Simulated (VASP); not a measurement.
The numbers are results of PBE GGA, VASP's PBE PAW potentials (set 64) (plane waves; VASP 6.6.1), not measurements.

The input files of a VASP run:

**POSCAR**
```
Cu
1.0
  2.3617100000   0.0000000000   0.0000000000
  0.0000000000   2.3617100000   0.0000000000
  0.0000000000   0.0000000000   2.3617100000
Cu
1
Direct
  0.0000000000   0.0000000000   0.0000000000
```

**INCAR**
```
! general
SYSTEM  = Cu
PREC    = Accurate
ENCUT   = 400
LREAL   = .FALSE.   ! projection in real space or not
LASPH   = .TRUE.   ! aspherical one-centre terms

! electronic loop
EDIFF   = 1E-6
NELM    = 100
ALGO    = Normal   ! blocked Davidson
LMAXMIX = 4

! smearing
ISMEAR  = 1   ! Methfessel-Paxton
SIGMA   = 0.1   ! width (eV)

! functional
GGA     = PE

! ions
ISIF    = 2

! output
LWAVE   = .FALSE.
LCHARG  = .FALSE.
```

File KPOINTS:
```
Automatic mesh
0
Gamma
14 14 14
0 0 0
```

POTCAR, in this order: Cu (PBE.64 set). Program: vasp_std.

What VASP printed:

### OSZICAR
```
       N       E                     dE             d eps       ncg     rms          rms(c)
DAV:   1     0.334059767425E+02    0.33406E+02   -0.48712E+03  2192   0.163E+03
DAV:   2    -0.359888666225E+01   -0.37005E+02   -0.35206E+02  2181   0.183E+02
DAV:   3    -0.398805933376E+01   -0.38917E+00   -0.38850E+00  2549   0.274E+01
DAV:   4    -0.399116092929E+01   -0.31016E-02   -0.31012E-02  2523   0.225E+00
DAV:   5    -0.399120803951E+01   -0.47110E-04   -0.47109E-04  2478   0.221E-01    0.719E+00
DAV:   6    -0.363547491453E+01    0.35573E+00   -0.14795E+01  2283   0.892E+01    0.396E+00
DAV:   7    -0.325875146407E+01    0.37672E+00   -0.24770E+00  2283   0.365E+01    0.373E-01
DAV:   8    -0.325290021840E+01    0.58512E-02   -0.21117E-02  2587   0.336E+00    0.441E-01
DAV:   9    -0.324964791287E+01    0.32523E-02   -0.24703E-02  2336   0.335E+00    0.504E-02
DAV:  10    -0.324962158037E+01    0.26332E-04   -0.25774E-04  2928   0.347E-01    0.486E-03
DAV:  11    -0.324962208130E+01   -0.50092E-06   -0.17659E-06  1802   0.179E-02
   1 F= -.32496221E+01 E0= -.32495755E+01  d E =-.139627E-03
```

**OUTCAR**
```
------------------------ aborting loop because EDIFF is reached ----------------------------------------
  FORCE on cell =-STRESS in cart. coord.  units (eV):
  Direction    XX          YY          ZZ          XY          YZ          ZX
  --------------------------------------------------------------------------------------
  Total        0.5333382      0.5333382      0.5333382      0.0000000      0.0000000     -0.0000000
  in kB       64.8684602     64.8684602     64.8684602      0.0000000      0.0000000     -0.0000000
  external PRESSURE =      64.8684602 kB  Pullay stress =       0.0000000 kB
  volume of cell :       13.17
      direct lattice vectors                 reciprocal lattice vectors
     2.361710000  0.000000000  0.000000000     0.423422012  0.000000000  0.000000000
     0.000000000  2.361710000  0.000000000     0.000000000  0.423422012  0.000000000
     0.000000000  0.000000000  2.361710000     0.000000000  0.000000000  0.423422012
 POSITION                                       TOTAL-FORCE (eV/Angst)
 -----------------------------------------------------------------------------------
      0.00000      0.00000      0.00000         0.000000      0.000000      0.000000
 -----------------------------------------------------------------------------------
    total drift:                                0.000000      0.000000      0.000000
  FREE ENERGIE OF THE ION-ELECTRON SYSTEM (eV)
  ---------------------------------------------------
  free  energy   TOTEN  =        -3.2496220813 eV

  energy  without entropy=       -3.2494824539  energy(sigma->0) =       -3.24957554
```
(Selected blocks of OUTCAR.)

### OUTCAR
```
 val. band max:        6.0158016277   @ k =   0.5000   0.1429   0.0000

 cond. band min:       6.1476653201   @ k =   0.4286   0.2143   0.0714


 Fermi energy:         6.1430808597

 k-point     1 :       0.0000    0.0000    0.0000
  band No.  band energies     occupation
      1      -2.1989      2.00000
      2       2.1603      2.00000
      3       2.1603      2.00000
      4       4.8486      2.00000
      5       4.8486      2.00000
      6       4.8486      2.00000
      7      24.3125      0.00000
      8      24.3125      0.00000
      9      24.3125      0.00000

 k-point     2 :       0.0714    0.0000    0.0000
  band No.  band energies     occupation
      1      -2.0545      2.00000
      2       2.1770      2.00000
      3       2.2159      2.00000
      4       4.8043      2.00000
      5       4.8043      2.00000
      6       4.8522      2.00000
      7      22.3597      0.00000
      8      24.5010      0.00000
      9      24.5010      0.00000

 k-point     3 :       0.1429    0.0000    0.0000
  band No.  band energies     occupation
      1      -1.6294      2.00000
      2       2.2241      2.00000
      3       2.3787      2.00000
      4       4.6824      2.00000
      5       4.6824      2.00000
      6       4.8624      2.00000
      7      19.3659      0.00000
      8      25.0554      0.00000
      9      25.0554      0.00000

 k-point     4 :       0.2143    0.0000    0.0000
  band No.  band energies     occupation
      1      -0.9518      2.00000
      2       2.2930      2.00000
      3       2.6388      2.00000
      4       4.5109      2.00000
      5       4.5109      2.00000
      6       4.8771      2.00000
      7      16.4242      0.00000
      8      25.9457      0.00000
      9      25.9457      0.00000

 k-point     5 :       0.2857    0.0000    0.0000
  band No.  band energies     occupation
      1      -0.0866      2.00000
      2       2.3702      2.00000
      3       2.9967      2.00000
...
```

The structure was generated: Cu was put into the simple-cubic type (Pm-3m), which need not be its known phase. The cell was not relaxed at this level. It is a metal: the space between the printed "val. band max" and "cond. band min" comes from the finite k-mesh and is no band gap.
